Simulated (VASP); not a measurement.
These are MS2 meta-GGA, VASP's PBE PAW potentials (set 64) (plane waves; VASP 6.6.1) values and carry that method's errors.

A VASP calculation is set up with these files.

### INCAR
```
ALGO = Normal
EDIFF = 1E-7
EDIFFG = -0.01
ENCUT = 520
IBRION = 2
ISIF = 4
ISMEAR = 1
LASPH = .TRUE.
LCHARG = .FALSE.
LMAXMIX = 6
LMIXTAU = .TRUE.
LREAL = .FALSE.
LWAVE = .FALSE.
METAGGA = MS2
NELM = 100
NSW = 30
PREC = Accurate
SIGMA = 0.1
SYSTEM = PtTe2
```

File POSCAR:
```
PtTe2
1
    2.0196277847    -3.4980975559     0.0000000000
    2.0196277847     3.4980975559     0.0000000000
    0.0000000000     0.0000000000     5.0801541775
Te Pt
2 1
Direct
  0.3333330000   0.6666670000   0.2633221659
  0.6666670000   0.3333330000   0.7366778341
  1.0000000000   0.0000000000   0.0000000000
```

### KPOINTS
```
Automatic mesh
0
Gamma
9 9 6
0 0 0
```

POTCAR, in this order: Te Pt (PBE.64 set). Program: vasp_std.

The resulting files:

**OUTCAR**
```
 ion  position               nearest neighbor table
   1  0.333  0.667  0.263-   3 2.69   3 2.69   3 2.69   2 3.35   2 3.35   2 3.35   2 3.55   2 3.55
                             2 3.55
   2  0.667  0.333  0.737-   3 2.69   3 2.69   3 2.69   1 3.35   1 3.35   1 3.35   1 3.55   1 3.55
                             1 3.55
   3  0.000  0.000  0.000-   1 2.69   2 2.69   2 2.69   1 2.69   2 2.69   1 2.69
  LATTYP: Found a hexagonal cell.
 ALAT       =     4.0392552407
 C/A-ratio  =     1.2576957570
 Subroutine PRICEL returns:
 Original cell was already a primitive cell.
 Subroutine GETGRP returns: Found 12 space group operations
The static configuration has the point symmetry D_3d.
The dynamic configuration has the point symmetry D_3d.
 Subroutine INISYM returns: Found 12 space group operations
 Subroutine IBZKPT returns following result:
 Found     62 irreducible k-points:

 Following reciprocal coordinates:
            Coordinates               Weight
  0.000000  0.000000  0.000000      1.000000
  0.111111 -0.000000  0.000000      6.000000
  0.222222 -0.000000  0.000000      6.000000
  0.333333 -0.000000  0.000000      6.000000
  0.444444 -0.000000  0.000000      6.000000
  0.111111  0.111111  0.000000      6.000000
  0.222222  0.111111  0.000000     12.000000
  0.333333  0.111111  0.000000     12.000000
  0.444444  0.111111  0.000000      6.000000
  0.222222  0.222222  0.000000      6.000000
  0.333333  0.222222  0.000000     12.000000
  0.333333  0.333333  0.000000      2.000000
  0.000000  0.000000  0.166667      2.000000
  0.111111 -0.000000  0.166667      6.000000
 -0.000000  0.111111  0.166667      6.000000
  0.222222 -0.000000  0.166667      6.000000
 -0.000000  0.222222  0.166667      6.000000
  0.333333 -0.000000  0.166667      6.000000
 -0.000000  0.333333  0.166667      6.000000
  0.444444 -0.000000  0.166667      6.000000
 -0.000000  0.444444  0.166667      6.000000
  0.111111  0.111111  0.166667     12.000000
  0.222222  0.111111  0.166667     12.000000
 -0.111111  0.333333  0.166667     12.000000
  0.333333  0.111111  0.166667     12.000000
 -0.111111  0.444444  0.166667     12.000000
  0.444444  0.111111  0.166667     12.000000
  0.222222  0.222222  0.166667     12.000000
  0.333333  0.222222  0.166667     12.000000
 -0.222222 -0.444444  0.166667     12.000000
  0.333333  0.333333  0.166667      4.000000
  0.000000  0.000000  0.333333      2.000000
  0.111111 -0.000000  0.333333      6.000000
 -0.000000  0.111111  0.333333      6.000000
  0.222222 -0.000000  0.333333      6.000000
 -0.000000  0.222222  0.333333      6.000000
  0.333333 -0.000000  0.333333      6.000000
 -0.000000  0.333333  0.333333      6.000000
  0.444444 -0.000000  0.333333      6.000000
 -0.000000  0.444444  0.333333      6.000000
   k-points           NKPTS =     62   k-points in BZ     NKDIM =     62   number of bands    NBANDS=     15
   number of dos      NEDOS =    301   number of ions     NIONS =      3
   total plane-waves  NPLWV =  36000
   dimension x,y,z NGX =    30 NGY =   30 NGZ =   40
   dimension x,y,z NGXF=    60 NGYF=   60 NGZF=   80
   ions per type =               2   1
   PREC   = accura    normal or accurate (medium, high low for compatibility)
   ISTART =      0    job   : 0-new  1-cont  2-samecut
   ICHARG =      2    charge: 1-file 2-atom 10-const
   ISPIN  =      1    spin polarized calculation?
   LNONCOLLINEAR =      F non collinear calculations
   LSORBIT =      F    spin-orbit coupling
   INIWAV =      1    electr: 0-lowe 1-rand  2-diag
   ENCUT  =  520.0 eV  38.22 Ry    6.18 a.u.   7.51  7.51  9.45*2*pi/ulx,y,z
   NELM   =    100;   NELMIN=  2; NELMDL= -5     # of ELM steps
...
```

**OSZICAR**
```
       N       E                     dE             d eps       ncg     rms          rms(c)
DAV:   1     0.109725341451E+03    0.10973E+03   -0.88602E+03  1860   0.117E+03
DAV:   2    -0.913211606618E+00   -0.11064E+03   -0.10808E+03  2395   0.211E+02
DAV:   3    -0.472899376815E+01   -0.38158E+01   -0.37649E+01  2238   0.410E+01
DAV:   4    -0.475975843284E+01   -0.30765E-01   -0.30719E-01  2126   0.409E+00
DAV:   5    -0.476020297365E+01   -0.44454E-03   -0.44453E-03  2308   0.464E-01    0.172E+01
DAV:   6     0.138525557682E+02    0.18613E+02   -0.13486E+01  1874   0.348E+01    0.923E+00
DAV:   7     0.130771529808E+02   -0.77540E+00   -0.24413E+00  1986   0.165E+01    0.237E+00
DAV:   8     0.130258928606E+02   -0.51260E-01   -0.55172E-01  2035   0.798E+00    0.188E+00
DAV:   9     0.130098615794E+02   -0.16031E-01   -0.33482E-01  1993   0.647E+00    0.844E-01
DAV:  10     0.130054581318E+02   -0.44034E-02   -0.37642E-02  1944   0.212E+00    0.271E-01
DAV:  11     0.130046327846E+02   -0.82535E-03   -0.59684E-03  2119   0.911E-01    0.816E-02
DAV:  12     0.130044698488E+02   -0.16294E-03   -0.16236E-03  1986   0.452E-01    0.910E-02
DAV:  13     0.130044295430E+02   -0.40306E-04   -0.47197E-04  2021   0.248E-01    0.137E-02
DAV:  14     0.130044252525E+02   -0.42905E-05   -0.52638E-05  2000   0.726E-02    0.234E-02
DAV:  15     0.130044045950E+02   -0.20657E-04   -0.82507E-06  2084   0.305E-02    0.107E-02
DAV:  16     0.130044069470E+02    0.23520E-05   -0.59740E-07  2203   0.950E-03    0.597E-03
DAV:  17     0.130044048610E+02   -0.20860E-05   -0.36290E-07  1971   0.669E-03    0.240E-03
DAV:  18     0.130044058980E+02    0.10370E-05   -0.14361E-07  1028   0.453E-03    0.157E-03
DAV:  19     0.130044047282E+02   -0.11697E-05   -0.88424E-08  1000   0.283E-03    0.711E-04
DAV:  20     0.130044049807E+02    0.25246E-06   -0.26876E-08   972   0.175E-03    0.367E-04
DAV:  21     0.130044049397E+02   -0.41004E-07   -0.30938E-09   986   0.477E-04
   1 F= 0.13004405E+02 E0= 0.13004139E+02  d E =0.130044E+02
       N       E                     dE             d eps       ncg     rms          rms(c)
DAV:   1     0.130040617955E+02   -0.34319E-03   -0.18017E-02  1923   0.923E-01    0.123E-01
DAV:   2     0.130041614939E+02    0.99698E-04   -0.61453E-04  2126   0.199E-01    0.471E-02
DAV:   3     0.130041798620E+02    0.18368E-04   -0.61856E-05  2238   0.689E-02    0.238E-02
DAV:   4     0.130041853643E+02    0.55023E-05   -0.27877E-05  2161   0.471E-02    0.138E-02
DAV:   5     0.130041851895E+02   -0.17484E-06   -0.74258E-06  1993   0.283E-02    0.373E-03
DAV:   6     0.130041857009E+02    0.51145E-06   -0.11024E-06  1944   0.115E-02    0.321E-03
DAV:   7     0.130041850066E+02   -0.69429E-06   -0.34761E-07  1870   0.642E-03    0.722E-04
DAV:   8     0.130041853986E+02    0.39199E-06   -0.14644E-07  1145   0.433E-03    0.512E-04
DAV:   9     0.130041852720E+02   -0.12658E-06   -0.17485E-08   993   0.141E-03    0.221E-04
DAV:  10     0.130041852950E+02    0.22961E-07   -0.16057E-09   972   0.378E-04
   2 F= 0.13004185E+02 E0= 0.13003923E+02  d E =-.219645E-03
       N       E                     dE             d eps       ncg     rms          rms(c)
DAV:   1     0.130040594666E+02   -0.12581E-03   -0.87331E-03  1909   0.642E-01    0.856E-02
DAV:   2     0.130041073697E+02    0.47903E-04   -0.29876E-04  2133   0.139E-01    0.328E-02
DAV:   3     0.130041163550E+02    0.89854E-05   -0.30138E-05  2224   0.481E-02    0.166E-02
DAV:   4     0.130041187872E+02    0.24322E-05   -0.13513E-05  2175   0.328E-02    0.959E-03
DAV:   5     0.130041185807E+02   -0.20646E-06   -0.36097E-06  1972   0.198E-02    0.261E-03
DAV:   6     0.130041189327E+02    0.35196E-06   -0.53645E-07  1916   0.805E-03    0.224E-03
DAV:   7     0.130041184538E+02   -0.47890E-06   -0.16581E-07  1341   0.449E-03    0.503E-04
DAV:   8     0.130041187328E+02    0.27904E-06   -0.73462E-08   972   0.306E-03    0.335E-04
DAV:   9     0.130041186426E+02   -0.90225E-07   -0.90505E-09   958   0.100E-03
   3 F= 0.13004119E+02 E0= 0.13003861E+02  d E =-.286297E-03
```

File OUTCAR:
```
------------------------ aborting loop because EDIFF is reached ----------------------------------------
  FORCE on cell =-STRESS in cart. coord.  units (eV):
  Direction    XX          YY          ZZ          XY          YZ          ZX
  --------------------------------------------------------------------------------------
  Total        0.0459668      0.0459668      0.0699226     -0.0000000     -0.0000000      0.0000000
  in kB        1.0259946      1.0259944      1.5606955     -0.0000000     -0.0000000      0.0000000
  external PRESSURE =       1.2042282 kB  Pullay stress =       0.0000000 kB
  volume of cell :       71.78
      direct lattice vectors                 reciprocal lattice vectors
     2.017285289 -3.494040236  0.000000000     0.247857853 -0.143100813  0.000000000
     2.017285289  3.494040236  0.000000000     0.247857853  0.143100813 -0.000000000
     0.000000000  0.000000000  5.091959296     0.000000000  0.000000000  0.196388058
 POSITION                                       TOTAL-FORCE (eV/Angst)
 -----------------------------------------------------------------------------------
      2.01729      1.16468      1.33803        -0.000000      0.000000     -0.002088
      2.01729     -1.16468      3.75393         0.000000     -0.000000      0.002088
      0.00000      0.00000      0.00000         0.000000     -0.000000      0.000000
 -----------------------------------------------------------------------------------
    total drift:                               -0.000000     -0.000000      0.000000
  FREE ENERGIE OF THE ION-ELECTRON SYSTEM (eV)
  ---------------------------------------------------
  free  energy   TOTEN  =        13.0041186426 eV

  energy  without entropy=       13.0033466885  energy(sigma->0) =       13.00386132

 reached required accuracy - stopping structural energy minimisation
```
(Selected blocks of OUTCAR.)

**CONTCAR**
```
PtTe2
   1.00000000000000
     2.0172852890273787   -3.4940402363957692    0.0000000000000000
     2.0172852890273787    3.4940402363957692    0.0000000000000000
     0.0000000000000000    0.0000000000000000    5.0919592962636990
  Te              Pt
     2     1
Direct
     0.3333330000000032    0.6666669999999968    0.2627729293587103
     0.6666669999999968    0.3333330000000032    0.7372270706412897
     0.0000000000000000    0.0000000000000000    0.0000000000000000
```

The compound is PtTe2 in the 1T layered structure. This run relaxes it. Symmetry was kept, so distortions that lower it aren't found.
